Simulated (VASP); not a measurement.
All values below come from LDA (Ceperley-Alder, Perdew-Zunger), VASP's LDA PAW potentials (set 64) (plane waves; VASP 6.6.1).

The input files of a VASP run:

INCAR:
```
SYSTEM = FeI2
PREC = Accurate; ENCUT = 300; LREAL = F
LASPH = T
EDIFF = 1E-6; NELM = 100; ALGO = Normal
LMAXMIX = 4
ISMEAR = 0; SIGMA = 0.136
ISPIN = 2
ISIF = 2
LWAVE = F; LCHARG = F; LORBIT = 11
```

KPOINTS:
```
K-points
0
G
 6 6 3
```

**POSCAR**
```
FeI2
1
    4.0662370000     0.0000000000     0.0000000000
   -2.0331180000     3.5214640000     0.0000000000
    0.0000000000     0.0000000000     7.0905880000
Fe I
1 2
Direct
  0.0012850000   0.0139440000   0.0008270000
  0.3276910000   0.6570190000   0.2281770000
  0.6710240000   0.3290370000   0.7709960000
```

POTCAR, in this order: Fe I (LDA.64 set). Program: vasp_std. The INCAR's line for the spin-polarised start is left out here.

At this cut-off the stress carries a Pulay error, which pulls relaxed volumes low. The run has a spin-polarised start. Unless said otherwise, spin-orbit coupling is left out, though it shifts the bands of the heavy elements here.

**Question.** What does the run give for the energy per atom (σ→0), cell moment, pressure, largest force, band gap (on the k-mesh)?

**Answer.** 
```
Quantity                                                    Result
------------------------  ----------------------------------------
energy per atom (σ→0)                               -4.313 eV/atom
cell moment                                                4.00 μB
band gap (on the k-mesh)  none (metal, semimetal or under 0.01 eV)
pressure                                                -46.0 kbar
largest force                                           0.579 eV/Å
```

File OSZICAR:
```
...
DAV:  11    -0.129614270418E+02    0.24792E-02   -0.13634E-02  5233   0.163E+00    0.450E-01
DAV:  12    -0.129617726273E+02   -0.34559E-03   -0.40032E-03  5825   0.657E-01    0.320E-01
DAV:  13    -0.129612725956E+02    0.50003E-03   -0.66473E-04  5945   0.306E-01    0.210E-01
DAV:  14    -0.129610633651E+02    0.20923E-03   -0.23615E-03  4854   0.413E-01    0.117E-01
DAV:  15    -0.129610383992E+02    0.24966E-04   -0.20444E-04  5827   0.204E-01    0.422E-02
DAV:  16    -0.129610361280E+02    0.22713E-05   -0.54852E-05  5807   0.865E-02    0.234E-02
DAV:  17    -0.129610357258E+02    0.40217E-06   -0.25025E-06  2817   0.114E-02
   1 F= -.12961036E+02 E0= -.12939628E+02  d E =-.428162E-01  mag=     3.9998
```

The structure comes from a computed database's FeI2 entry (P-3m1); how it stands against other phases isn't given here. The cell was not relaxed at this level, atoms are displaced from their ideal sites.
